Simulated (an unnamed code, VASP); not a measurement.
# Zn16Si25P6O81 (glassy 57SiO2-36ZnO-7P2O5 (mol %)): VASP beside the unnamed code, part 2 of 2

Wanted: the spread between two codes on one cell, functional and k mesh. Of the first pair: The structure shown is the start of the unnamed-code relaxation below; VASP solves that cell, so the two are compared at the walk's first step.

VASP 6.6.1 and the unnamed code.

So far. Step 3 (VASP: single point, revPBE, start cell, pair 1): The run ends at a pressure of 10.20 GPa, with forces up to 1.5 eV/Å.

### Step 6. VASP: single point, revPBE, relaxed atoms in a fixed cell, pair 2

Level of this step: revPBE; plane waves and PAW (Si, Zn, P, O) (VASP).

The same cell, functional and mesh now go to VASP, with its own data sets.

INCAR reads:

```
SYSTEM = Zn16Si25P6O81
PREC = Accurate
ENCUT = 600
EDIFF = 1E-06
NELM = 120
ISMEAR = 0
SIGMA = 0.01
LREAL = Auto
ALGO = Normal
GGA = RE
NBANDS = 496
LORBIT = 11
LWAVE = .FALSE.
LCHARG = .FALSE.
ISIF = 2
LASPH = .TRUE.
GGA_COMPAT = .FALSE.
EFERMI = MIDGAP
NCORE = 4
```

POSCAR reads:

```
Zn16Si25P6O81
1.0
   12.1388100000     -0.3044900000      0.0432200000
   -0.3044900000     11.8514800000     -0.0043000000
    0.0432200000     -0.0043000000     11.8351100000
Si Zn P O
25 16 6 81
Direct
    0.9503300000      0.5447700000      0.5095500000
    0.4493700000      0.1971000000      0.4327800000
    0.7944400000      0.8318700000      0.9819500000
    0.9389800000      0.7882300000      0.4403300000
    0.1825900000      0.7890400000      0.4733600000
    0.6397500000      0.2002300000      0.2543900000
    0.5596400000      0.3155300000      0.6404600000
    0.6842200000      0.0964800000      0.7215700000
    0.4770800000      0.9217900000      0.7520800000
    0.0993600000      0.2175500000      0.0843000000
    0.0957200000      0.0919200000      0.7211600000
    0.3189900000      0.0976300000      0.8353400000
    0.5206000000      0.0789400000      0.0884100000
    0.0371700000      0.8776300000      0.8814100000
    0.8792400000      0.4862900000      0.0980900000
    0.4685200000      0.5182700000      0.7856400000
    0.0243900000      0.2963600000      0.8326500000
    0.1439800000      0.5568000000      0.3533200000
    0.1980200000      0.9796500000      0.0512300000
    0.1687900000      0.7385200000      0.7354100000
    0.0794500000      0.1329100000      0.4758300000
    0.1312200000      0.4761600000      0.6753800000
    0.8581900000      0.2254300000      0.1492500000
    0.9160200000      0.7960500000      0.1910500000
    0.7319900000      0.0798100000      0.9609300000
    0.7573000000      0.8752300000      0.5913500000
    0.2765600000      0.0090900000      0.3276100000
    0.3020400000      0.3548600000      0.2439300000
    0.6945800000      0.5559900000      0.2660100000
    0.8274800000      0.1339100000      0.4994400000
[... 92 atom lines left out ...]
    0.8744300000      0.8910000000      0.4905800000
    0.6049800000      0.1288500000      0.9816900000
    0.0922400000      0.0514900000      0.5893200000
    0.5680800000      0.7613800000      0.0500600000
    0.3661800000      0.5129300000      0.8722000000
    0.8509100000      0.5122200000      0.9633900000
```

KPOINTS reads:

```
Automatic mesh
0
Gamma
1 1 1
0 0 0
```

Potentials, in the order of the species: Si, Zn, P and O (PBE family, release 64).

Run with:

```sh
$ mpirun -np 16 vasp_gam
```

What it wrote:

```text
[banner, memory and clock lines left out]
running   16 mpi-ranks, on    1 nodes
[...]
[... a notice as in an earlier step ...]

 LDA part: xc-table for (Slater+PW92), standard interpolation
 POSCAR, INCAR and KPOINTS ok, starting setup
[...]
entering main loop
       N       E                     dE             d eps       ncg     rms          rms(c)
DAV:   1     0.149124055309E+05    0.14912E+05   -0.42780E+05   992   0.215E+03
DAV:   2     0.181032993248E+04   -0.13102E+05   -0.12615E+05  1088   0.598E+02
DAV:   3    -0.748554293594E+03   -0.25589E+04   -0.24599E+04  1080   0.265E+02
DAV:   4    -0.964823333197E+03   -0.21627E+03   -0.21414E+03  1168   0.847E+01
[...]
DAV:  19    -0.840755797300E+03    0.60978E-05   -0.82569E-05  1432   0.607E-02    0.104E-02
DAV:  20    -0.840755804048E+03   -0.67478E-05   -0.94040E-05  1176   0.257E-02    0.115E-02
DAV:  21    -0.840755803215E+03    0.83260E-06   -0.48076E-06  1048   0.190E-02
   1 F= -.84075580E+03 E0= -.84075580E+03  d E =0.000000E+00
```

From OUTCAR (step 6):

```text
  Total       34.9049199     38.2205944     27.5283617      0.6799397      4.6846758      1.6068348
  in kB       32.8671376     35.9892399     25.9212299      0.6402442      4.4111800      1.5130263
  external PRESSURE =      31.5925358 kB  Pullay stress =       0.0000000 kB

 POSITION                                       TOTAL-FORCE (eV/Angst)
 -----------------------------------------------------------------------------------
     11.39202      6.16477      6.06931        -0.055923     -0.015953      0.025600
[...]
5.26267      6.75991      7.90001         0.013587     -0.040266      0.062045
      7.63830      4.64360      6.74234         0.102051     -0.042409     -0.089131
      6.01589      4.38893      8.83202         0.000690      0.053047     -0.015137
     11.98054      2.24546      2.12030         0.006772      0.007386     -0.039673
      5.77876      9.80204     10.25334        -0.034275      0.041304      0.133519
      5.56804     11.09618      0.62852         0.027367     -0.119308     -0.059669
      1.30048      4.58396      9.26660        -0.029334     -0.001436     -0.019095
      1.62930      7.36529      2.72725        -0.078813     -0.036682     -0.099748
      0.45373     11.69699      9.50853         0.004993     -0.011392      0.011328
      7.32399      3.42160      2.01964        -0.104437      0.088993     -0.011016
      7.64754      2.43180      8.36614        -0.012062     -0.016824     -0.021373
      2.53026      5.26100      4.10482        -0.025651      0.038515      0.011754
[...]
-----------------------------------------------------------------------------------
    total drift:                                0.010060     -0.023858     -0.031716

  FREE ENERGIE OF THE ION-ELECTRON SYSTEM (eV)
  ---------------------------------------------------
  free  energy   TOTEN  =      -840.7558032150 eV

  energy  without entropy=     -840.7558032150  energy(sigma->0) =     -840.75580321

[... 1 part as in an earlier step ...]

[... 2 further parts left out ...]
[key lines of the parts left out:]
E-fermi :   3.0275
```

The run ends at a pressure of 3.16 GPa, with forces up to 0.22 eV/Å.

### Step 7. Comparison

What differs besides the data sets and the points named for the pairs above, as far as they apply: the cutoff is 420 eV in the unnamed code and 600 eV in VASP (PREC = Accurate, projectors in real space). Total energies have different zeros and are not compared.

The two programs side by side:

```
              quantity  unnamed  VASP  difference
        pressure (GPa)    3.48   3.16       +0.32
gap on the k mesh (eV)   3.192  3.172      +0.020
```

Forces on 7 of the 128 atoms, those with the largest forces and the largest differences (eV/Å; atoms numbered as in POSCAR):

```
atom         unnamed x, y, z           VASP x, y, z
 O65   -0.003, -0.002, 0.003   0.143, 0.085, -0.040
 O86  -0.005, -0.004, -0.002    0.057, 0.064, 0.147
 O91   -0.002, 0.007, -0.007   -0.187, 0.105, 0.043
 O94    0.001, 0.002, -0.002  0.149, -0.012, -0.104
 O97   -0.012, -0.007, 0.004  -0.114, 0.187, -0.029
O106   -0.003, 0.002, -0.003   0.131, -0.031, 0.132
O126     0.000, 0.003, 0.000  -0.117, 0.119, -0.047
```

The forces differ by 48 meV/Å r.m.s., where the r.m.s. force is 0.006 eV/Å in the unnamed code and 0.047 eV/Å in VASP: the atoms lie near their places of rest in the unnamed code, so a percentage would say little (all taken over all components). A gap on the mesh is an upper bound, since the band edges may lie between its points.

### Step 8. Outcome

```
r.m.s. force difference (single point, revPBE, start cell, pair 1)                    : 15 % of the r.m.s. force
r.m.s. force difference (single point, revPBE, relaxed atoms in a fixed cell, pair 2) : 48 meV/Å
```

In words: The r.m.s. force difference is 15 % of the r.m.s. force (single point, revPBE, start cell, pair 1), beyond the 3 % picked in this series as the mark of a large difference. What causes the difference of the single point, revPBE, start cell, pair 1 pair stays open here. What causes the difference of the single point, revPBE, relaxed atoms in a fixed cell, pair 2 pair stays open here. Such differences can come from data sets, numerical settings and the points named under the comparisons, not from the functional's error against experiment.

[Lines on the potential files, build, host, timing and source positions are cut from VASP's logs without a mark.]

[Logs are printed without paths, hosts, clocks, repeated set-up lines and the standing remarks that a program may print on its own settings, such as how far it seeks lower states.]

[Hosts, paths, dates, database ids (printed as entryN), source tags and the programs' standing remarks are cut or masked in the printed files.]

[VASP runs that did not converge can be left out without a line of their own.]
